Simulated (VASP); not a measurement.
OSZICAR of a VASP run on Er (hcp):

**OSZICAR**
```
       N       E                     dE             d eps       ncg     rms          rms(c)
DAV:   1     0.205004179835E+03    0.20500E+03   -0.93295E+03  3429   0.175E+03
DAV:   2     0.751167724684E+02   -0.12989E+03   -0.12746E+03  4307   0.839E+02
DAV:   3     0.677094744976E+02   -0.74073E+01   -0.70795E+01  4670   0.159E+02
DAV:   4     0.670088967766E+02   -0.70058E+00   -0.64805E+00  5274   0.246E+01
DAV:   5     0.669483895233E+02   -0.60507E-01   -0.59057E-01  5033   0.510E+00    0.290E+01
DAV:   6     0.588749707424E+02   -0.80734E+01   -0.32956E+01  2730   0.581E+02    0.177E+01
DAV:   7     0.590352560133E+02    0.16029E+00   -0.22990E+00  5428   0.555E+01    0.248E+00
DAV:   8     0.585159185003E+02   -0.51934E+00   -0.64412E-01  3601   0.112E+01    0.153E+00
DAV:   9     0.592555104137E+02    0.73959E+00   -0.17863E+02  2730   0.380E+03    0.574E-01
DAV:  10     0.585214024617E+02   -0.73411E+00   -0.59862E-01  3761   0.111E+01    0.257E-01
DAV:  11     0.585097288213E+02   -0.11674E-01   -0.69931E-03  4588   0.117E+00    0.469E-02
DAV:  12     0.585085711707E+02   -0.11577E-02   -0.41177E-04  4426   0.321E-01    0.415E-02
DAV:  13     0.585076015004E+02   -0.96967E-03   -0.61624E-04  4540   0.383E-01    0.246E-02
DAV:  14     0.585071163975E+02   -0.48510E-03   -0.83048E-05  4540   0.159E-01    0.120E-02
DAV:  15     0.585070959509E+02   -0.20447E-04   -0.89969E-06  4570   0.454E-02    0.105E-02
DAV:  16     0.585070898472E+02   -0.61036E-05   -0.15701E-06  4550   0.206E-02    0.307E-03
DAV:  17     0.585070893785E+02   -0.46868E-06   -0.24810E-07  3406   0.579E-03    0.212E-03
DAV:  18     0.585070893386E+02   -0.39997E-07   -0.16030E-07  2746   0.705E-03
   1 F= 0.58507089E+02 E0= 0.58507089E+02  d E =0.000000E+00
       N       E                     dE             ncg
```

Task: Which electronic solver shows in the log?

Result: It is blocked Davidson (ALGO = Normal, or the opening steps of other solvers). The INCAR had ALGO = Normal.

Task: Can the final energy be trusted as converged?

Result: The calculation finished and met its thresholds. It stopped with EDIFF = 1E-7, NELM = 100 (revTPSS meta-GGA, plane waves, VASP's PBE PAW potentials (set 64)). The 4f electrons are frozen in the core of the lanthanide potential, so the 4f levels and their magnetism are missing from this metal.

The crystal is elemental Er in the hcp structure. It was relaxed first.
